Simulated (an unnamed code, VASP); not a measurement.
# TlSe4Cl: VASP beside the unnamed code, part 2 of 2

Aim: how closely do two programs agree when they are given the same cell, functional and k mesh? The cell is generated by rule, not measured, and may not be a known phase. The cell is taken from a series of runs on this material, whose earlier steps may have relaxed, scaled, displaced or heated it; both programs get it as it stands.

VASP 6.6.1 and the unnamed code.

So far: Starting point; VASP: zone-centre phonons, PBEsol.

The structure was built from a prototype and need not be the compound's stable phase.

### 3. The unnamed code: zone-centre phonons, PBEsol

Level of this step: the unnamed code beside VASP: Kohn-Sham DFT, plane waves, PBEsol (unnamed code).

The unnamed code runs on its default PAW (the set named soft_2) files.

The same cell, functional, mesh and smearing now go to the unnamed code, which takes its cutoff from its data sets.

Contents of input.yaml:

```yaml
crystal:
  lattice:
    - [0.0, 4.8529202603, 4.8529202603]
    - [4.8529202603, 0.0, 4.8529202603]
    - [4.8529202603, 4.8529202603, 0.0]
  atoms:
    - { symbol: Tl, position: [0.5, 0.5, 0.5] }
    - { symbol: Cl, position: [0.0, 0.0, 0.0] }
    - { symbol: Se, position: [0.1510856002, 0.1510856002, 0.1510856002] }
    - { symbol: Se, position: [0.5467431995, 0.1510856002, 0.1510856002] }
    - { symbol: Se, position: [0.1510856002, 0.1510856002, 0.5467431995] }
    - { symbol: Se, position: [0.1510856002, 0.5467431995, 0.1510856002] }
kpoints:
  mp_grid: { grid: [6, 6, 6] }
hamiltonian:
  xc: pbesol
scf:
  occupations: { method: methfessel_paxton, width: 0.2 }
output:
  eigenvalues: true
phonons:
  method: dfpt
  qmesh: [2, 2, 2]
  temperatures: { t_max: 1000, t_step: 50 }
  qpath:
    path:
      - [[0.0, 0.0, 0.0], [-0.5, -0.5, 0.0], [-0.375, -0.375, 0.25]]
      - [[-0.375, 0.0, 0.375], [0.0, 0.0, 0.0], [0.0, 0.0, 0.5], [-0.5, -0.25, 0.25], [-0.5, -0.5, 0.0]]
    npoints: 10
```

On the command line:

```sh
$ dft run input.yaml --threads 8 --pin off --max-ram 14336MiB --backend cpu --events-out ev --progress --plain --runs-dir out
```

Numbers of over 12 decimals in the logs are rounded to 6 here.

What it wrote:

```text
Warning: phonons: the dynamical matrix that this run interpolates holds no multipole term above the dipole-dipole one, and a site of this crystal is no centre of inversion, so its interpolated transverse optical and acoustic branches and sound speeds can stay off near Gamma, and the density of states and the thermodynamics with them. What a run solves at a wave vector of phonons.qpoints, Gamma apart, where the deck admits one, is free of this, and under fd what a larger phonons.supercell samples
Engine: dft, aarch64-unknown-linux-gnu
Pseudopotentials: kind: paw
Pseudopotential: Tl, paw, valence charge 13, recommended cutoff 420 eV (normal), Tl.paw
Pseudopotential: Cl, paw, valence charge 7, recommended cutoff 420 eV (normal), Cl.paw
Pseudopotential: Se, paw, valence charge 16, recommended cutoff 420 eV (normal), Se.paw
Functional definition: PBEsol
  exchange = pbesol_x
  correlation = pbesol_c
Crystal: 6 atoms, lattice volume = 228.581 Å³
Basis set: ecut = 420 eV, 4477 PW (Γ), exchange–correlation on 96×96×96 points (8 copies of the dense FFT grid, shifted against one another)
Bands: 51, of which v1, the nominal top of the filled ones, is band 42 counted from 1 (41 counted from 0)
Symmetry: 24 space group operations
k-points: 16 of 216 (time reversal used)
Non-local potential: Tl, projectors of the file, l = 0: 2, l = 1: 2, l = 2: 2, l = 3: 1
Non-local potential: Cl, projectors of the file, l = 0: 2, l = 1: 2, l = 2: 2
Non-local potential: Se, projectors of the file, l = 0: 2, l = 1: 2, l = 2: 3, l = 3: 1
PAW form: soft (Blöchl's): semilocal exchange-correlation on the pseudo side does not see the compensation charge
PAW frozen core: Tl, regenerated for the run's functional, and the local potential with it (the file was generated under x = pbe(κ = 0.804, μ = 0.219515), c = pbe(β = 0.066725))
PAW frozen core: Cl, regenerated for the run's functional, and the local potential with it (the file was generated under x = pbe(κ = 0.804, μ = 0.219515), c = pbe(β = 0.066725))
PAW frozen core: Se, regenerated for the run's functional, and the local potential with it (the file was generated under x = pbe(κ = 0.804, μ = 0.219515), c = pbe(β = 0.066725))
PAW one-centre angular grid: Tl, 590 points (default); XC on 64 Gauss nodes
PAW one-centre angular grid: Cl, 110 points (default); XC on 64 Gauss nodes
PAW one-centre angular grid: Se, 590 points (default); XC on 64 Gauss nodes
Initial density: superposition of atomic densities (neutral atoms: chi_scale 0, normalization atom), corrected by the library's trained network
Initial wavefunctions: pseudopotential atomic-orbital guess
Functional: x = pbesol(κ = 0.804, μ = 0.123457), c = pbesol(β = 0.046)
SCF iter   1: F=—  HF=-34050.364824 eV  |F-HF|=—  |Δ(HF+E_count)|=         —  Δρ=4.67e-3  dr2=9.41e-2  ethr=1.77e-3  ⟨swp⟩=7.2  Hψ=3154  notcnv=0
preconditioner: auto → LDOS  [metal: Δε(μ)=0.013 eV  Ē_g=10.225 eV  σ=0.200 eV  W_gap=0.06  n_scr=58 (ndim 8)  ℏωp=16.3 eV  f_vac=0.263  D(μ)=8.27/eV (n_scr^D=58)  β→1.0]
SCF iter   2: F=—  HF=-34050.353692 eV  |F-HF|=—  |Δ(HF+E_count)|=   1.11e-2  S|Δr|=    0.00e0  Δρ=2.25e-3  dr2=1.22e-2  ethr=1.12e-4  ⟨swp⟩=2.0  Hψ=1295  notcnv=0
SCF iter   3: F=—  HF=-34050.351335 eV  |F-HF|=—  |Δ(HF+E_count)|=   2.36e-3  S|Δr|=    0.00e0  Δρ=6.35e-4  dr2=2.35e-3  ethr=1.45e-5  ⟨swp⟩=2.2  Hψ=1480  notcnv=0
SCF iter   4: F=—  HF=-34050.350883 eV  |F-HF|=—  |Δ(HF+E_count)|=   4.52e-4  S|Δr|=    0.00e0  Δρ=1.97e-4  dr2=1.43e-4  ethr=2.79e-6  ⟨swp⟩=2.9  Hψ=1491  notcnv=0
SCF iter   5: F=—  HF=-34050.350869 eV  |F-HF|=—  |Δ(HF+E_count)|=   1.33e-5  S|Δr|=    0.00e0  Δρ=4.37e-5  dr2=5.99e-6  ethr=1.70e-7  ⟨swp⟩=2.0  Hψ=1137  notcnv=0
SCF iter   6: F=—  HF=-34050.350805 eV  |F-HF|=—  |Δ(HF+E_count)|=   6.39e-5  S|Δr|=    0.00e0  Δρ=1.43e-5  dr2=7.09e-7  ethr=7.13e-9  ⟨swp⟩=2.0  Hψ=1430  notcnv=0
SCF iter   7: F=—  HF=-34050.350806 eV  |F-HF|=—  |Δ(HF+E_count)|=   3.49e-7  S|Δr|=    0.00e0  Δρ=4.40e-6  dr2=5.48e-8  ethr=8.44e-10  ⟨swp⟩=2.9  Hψ=1529  notcnv=0
SCF iter   8: F=—  HF=-34050.350806 eV  |F-HF|=—  |Δ(HF+E_count)|=   5.22e-8  S|Δr|=    0.00e0  Δρ=1.16e-6  dr2=6.22e-9  ethr=6.52e-11  ⟨swp⟩=2.0  Hψ=1107  notcnv=0
SCF iter   9: F=—  HF=-34050.350806 eV  |F-HF|=—  |Δ(HF+E_count)|=  9.60e-10  S|Δr|=    0.00e0  Δρ=3.65e-7  dr2=3.45e-10  ethr=7.40e-12  ⟨swp⟩=2.7  Hψ=1563  notcnv=0
SCF iter  10: F=—  HF=-34050.350806 eV  |F-HF|=—  |Δ(HF+E_count)|=  2.91e-11  S|Δr|=    0.00e0  Δρ=1.57e-7  dr2=9.00e-11  ethr=1.00e-12  ⟨swp⟩=2.2  Hψ=1351  notcnv=0
SCF iter  11: F=-34050.350806 eV  HF=-34050.350806 eV  |F-HF|=1.46e-11  |Δ(HF+E_count)|=    0.00e0  S|Δr|=    0.00e0  Δρ=3.95e-8  dr2=7.63e-12  ethr=1.00e-12  ⟨swp⟩=10.8  Hψ=4244  notcnv=0
SCF 1 converged in 11 iterations: F = -34050.350806 eV  dr2 = 7.63e-12
  greatest PAW one-centre occupation: 1.000 electrons in one spin orbital (limit 2), on the Se atom at site 3 (counted from 0), in its partial waves of l = 2
Initial density: read from a saved state, or passed on in memory by an earlier SCF of this step, an earlier step, the calling program or the single point that the run made first
iter 1 solved again at ethr=7.64e-8 eV; its pass at ethr=3.10e-3 eV (dr2=6.42e-5 eV) is discarded
[...]
SCF iter   3: F=—  HF=-34050.350806 eV  |F-HF|=—  |Δ(HF+E_count)|=  4.73e-10  S|Δr|=    0.00e0  Δρ=1.48e-7  dr2=2.90e-11  ethr=1.00e-12  ⟨swp⟩=2.0  Hψ=1485  notcnv=0
SCF iter   4: F=—  HF=-34050.350806 eV  |F-HF|=—  |Δ(HF+E_count)|=  2.18e-11  S|Δr|=    0.00e0  Δρ=9.82e-8  dr2=1.96e-11  ethr=1.00e-12  ⟨swp⟩=1.0  Hψ=816  notcnv=0
SCF iter   5: F=—  HF=-34050.350806 eV  |F-HF|=—  |Δ(HF+E_count)|=  3.64e-11  S|Δr|=    0.00e0  Δρ=4.44e-8  dr2=3.47e-12  ethr=1.00e-12  ⟨swp⟩=4.1  Hψ=2552  notcnv=0
SCF iter   6: F=-34050.350806 eV  HF=-34050.350806 eV  |F-HF|=1.46e-11  |Δ(HF+E_count)|=  7.28e-12  S|Δr|=    0.00e0  Δρ=2.60e-8  dr2=1.06e-12  ethr=1.00e-12  ⟨swp⟩=3.0  Hψ=2099  notcnv=0
SCF 2 converged in 6 iterations: F = -34050.350806 eV  dr2 = 1.06e-12
  greatest PAW one-centre occupation: 1.000 electrons in one spin orbital (limit 2), on the Se atom at site 2 (counted from 0), in its partial waves of l = 2
phonons: the bands overlap, so this run is a metal and interpolates without the dipole-dipole term. If the crystal is really an insulator or semiconductor, its LO-TO splitting is missing
NSCF: frozen V_eff on 16 k-points
WARN: eigensolver did not converge (k=0): 1 band(s) unlocked after 20 sweeps at ethr=1.32e-12 eV (storage-precision floor; scheduled 1.00e-12 eV) (lowest unlocked band 50, counted from 0; max residual 4.83e-5 eV among the unlocked bands, 4.83e-5 eV over every band; other slots of this pass that fall short are told together in one closing line; warning suppressed until the next SCF loop or pass starts)
WARN: eigensolver did not converge in 9 slots of this pass, the one above among them; of largest residual over every band (k=3): 1 band(s) unlocked (lowest unlocked band 50, counted from 0; max residual 8.61e-4 eV among the unlocked bands, 8.61e-4 eV over every band); of lowest unlocked band (k=0): band 50
NSCF: frozen V_eff on 68 k-points
DFPT response loops at q = (0, 0, 0) (fractional): preconditioner auto → none (partly filled bands, converged f_vac=0.258); β = 0.50; Broyden in place of MSR1
NSCF: frozen V_eff on 224 k-points
DFPT response loops at q = (0, 0, -0.5) (fractional): mixed as the last ones told, above
NSCF: frozen V_eff on 224 k-points
DFPT response loops at q = (0, -0.5, -0.5) (fractional): mixed as the last ones told, above
SCF converged after 11 iterations
Stability not checked: this state was not tested for a lower state beside it, because cold or Methfessel-Paxton smearing, or corrected tetrahedra, fill the levels in a way that the test cannot read (fill_not_monotonic; see scf.lower_state_search)
Free energy (F): -34050.350806 eV
Harris-Foulkes:  -34050.350806 eV  (|F-HF|=1.46e-11)
Internal energy: -34050.343381 eV  (E = F + TS)
E sigma→0 (E₀):  -34050.348950 eV
Entropy (-TS):   -0.007425 eV (-1.238 meV/atom)
Fermi energy:    4.040424 eV
--- Per-component energies (eV) ---
  E_band       = -1936.955269
  E_kinetic    = 958.716498
  E_local      = -15028.412980  (includes V_loc(G=0)·N_el)
  E_nonlocal   = -2016.170866
  E_hartree    = 7099.602254
  E_xc         = -742.733347
  E_vxc        = -648.193204  (∫ρ·V_xc dr)
  E_paw        = -18131.010076  (= ΣΔE_a)
  E_vpaw       = 597.902738  (= ΣTr[D̂ρ^β])
  E_aug_tail   = -0.002247  (compensation charges beyond the density's cutoff)
  E_ewald      = -6194.483114
  E_core_change = 4.150499  (= ΣΔE_core)
  E_smearing   = -0.007425  (= −TS)
  E_closure    = -0.000000  (closes the sum)
  Σ components = -34050.350806   (vs F -34050.350806, Δ=0.00e0)
--- Band table (eV; the first three rows and the last of 16) ---
  k-point 0: bands = [... 38 lower, 1.6157, 1.6157, 4.3607, 4.3607, 4.3607, 5.0797, 5.0797, 5.0797, ... 5 higher]
  k-point 1: bands = [... 38 lower, 1.5637, 1.6512, 4.1362, 4.1362, 4.3640, 5.0155, 5.2170, 5.2170, ... 5 higher]
  k-point 2: bands = [... 38 lower, 1.3816, 1.5379, 3.8994, 3.8994, 4.3705, 4.9620, 5.3175, 5.3175, ... 5 higher]
  k-point 15: bands = [... 38 lower, 1.4492, 2.0270, 3.5043, 3.8048, 4.0092, 4.6223, 5.4412, 5.8455, ... 5 higher]
--- Phonons (Γ-DFPT): 3 representative perturbations + reference (Σ response iterations 9) ---
  ASR residual: 3.143e-5 → 0.000e0 eV/Å²; symmetrization residual: 2.364e-6 eV/Å²
  ASR residual per site (eV/Å²): 8.13e-6 1.86e-5 3.14e-5 3.14e-5 3.14e-5 3.14e-5
  Γ frequencies (cm⁻¹): -125.27 -125.27 -125.27 -116.86 -116.86 -33.75 -33.75 -33.75 -13.31 -13.31 -13.31 0.00 0.00 0.00 149.66 149.66 149.66 234.78
--- Phonons (arbitrary-q DFPT): 3 irreducible q on the 2×2×2 mesh ---
  q = [0.0000, 0.0000, 0.0000] (star 1, of the zone-centre solve; hermiticity 1.79e-6, symmetrization 9.65e-12): -125.27 -125.27 -125.27 -116.86 -116.86 -33.75 -33.75 -33.75 -13.31 -13.31 -13.31 0.00 0.00 0.00 149.66 149.66 149.66 234.78
  q = [0.0000, 0.0000, -0.5000] (star 4, 5 solved perturbations in 384 linear systems a pass and spin channel, the states on 112 of 216 k-point pairs; hermiticity 7.02e-6, symmetrization 3.49e-11): -154.28 -144.88 -144.88 -108.90 -108.90 -69.86 -69.86 -35.46 -29.83 -29.83 -22.81 5.58 5.58 45.35 152.07 152.07 155.97 233.21
  q = [0.0000, -0.5000, -0.5000] (star 3, 6 solved perturbations in 332 linear systems a pass and spin channel, the states on 112 of 216 k-point pairs; hermiticity 7.31e-6, symmetrization 2.23e-11): -168.32 -168.32 -123.47 -123.46 -95.78 -71.55 -71.55 -66.89 -33.14 -29.24 -29.24 14.90 14.90 51.65 152.92 152.92 157.12 233.53
  sum rule: each row above includes the acoustic sum rule's correction from the zone centre's row sums; it moved no ω² by more than (0.38 cm⁻¹)²
  mesh force constants: q→R imaginary residual 1.77e-17; ASR residual 3.143e-5 → 0.000e0 eV/Å²; symmetrization residual 2.665e-15 eV/Å²
  interpolated dispersion: 62 rows × 18 modes
  density of states and harmonic sums: on the 12×12×12 q-mesh, interpolated from the force constants of a 2×2×2 supercell (no non-analytic term)
  largest difference from the sums on the solved wave vectors: F 3.50e-1 eV, S 4.28e-4 and C_V 7.84e-5 eV/K
  zero-point energy: 0.046258 eV/cell   skipped modes (ω ≤ 0): 880, of them read as no rigid motion or as one in doubt: 877 (1.228e1 modes/cell left out, lowest -168.32 cm⁻¹)   left out of the sums: 6.82e-1 of the cell's modes: C_V's classical limit lies that fraction below 3 k_B per atom; for a crystal, a wire or a layer, F and S can be off by more, and a phonons.interpolated_qmesh denser along its periods is the remedy for the sampling
```

It took 2.8 min on 8 threads of Arm Neoverse V2, shared host; peak memory 3.4 GiB.

### 4. Comparison

Known differences besides the potentials themselves: VASP's run holds the zone centre alone; the data sets hold 84 valence electrons in the unnamed code (on its default PAW (the set named soft_2) files) and 44 in VASP; the cutoff is 420 eV in the unnamed code and 500 eV in VASP; the unnamed code makes its cores anew for this functional, VASP keeps those of its PBE data sets. Total energies have different zeros and are not compared.

The two programs side by side:

```tsv
quantity	unnamed code	VASP	difference
optical mode 1 to 3 (imaginary, printed as negative) (cm⁻¹)	-125.3	-124.1	-1.2
optical mode 4 to 5 (imaginary, printed as negative) (cm⁻¹)	-116.9	-115.0	-1.9
optical mode 6 to 8 (imaginary, printed as negative) (cm⁻¹)	-33.8	-33.6	-0.1
optical mode 9 to 11 (imaginary, printed as negative) (cm⁻¹)	-13.3	-15.4	+2.1
optical mode 12 to 14 (cm⁻¹)	149.7	149.8	-0.10 %
optical mode 15 (cm⁻¹)	234.8	236.8	-0.86 %
```

Modes are paired by rising frequency, not by their patterns, so a pair may set unlike modes beside each other; they are those without the splitting of longitudinal modes.

### 5. Results

```json
{
 "r.m.s. difference of the optical zone-centre modes, each program's sorted by frequency (zone-centre phonons, PBEsol)": "1.4 cm⁻¹",
 "difference in optical mode 15 (zone-centre phonons, PBEsol)": "-0.9 %"
}
```

The r.m.s. difference of the optical zone-centre modes, each program's sorted by frequency is 1.4 cm⁻¹ (zone-centre phonons, PBEsol). The data sets hold unlike numbers of valence electrons (84 in the unnamed code and 44 in VASP), so part of the differences may come from the potentials. Among the rows given in per cent, the largest difference of the zone-centre phonons, PBEsol pair is in optical mode 15, -0.9 %. Such differences can come from data sets, numerical settings and the points named under the comparisons, not from the functional's error against experiment.

[Lines on the potential files, build, host, timing and source positions are cut from VASP's logs without a mark.]

[Logs are printed without paths, hosts, clocks, repeated set-up lines and the standing remarks that a program may print on its own settings, such as how far it seeks lower states.]

[Hosts, paths, dates, database ids (printed as entryN), source tags and the programs' standing remarks are cut or masked in the printed files.]

[VASP runs that did not converge can be left out without a line of their own.]
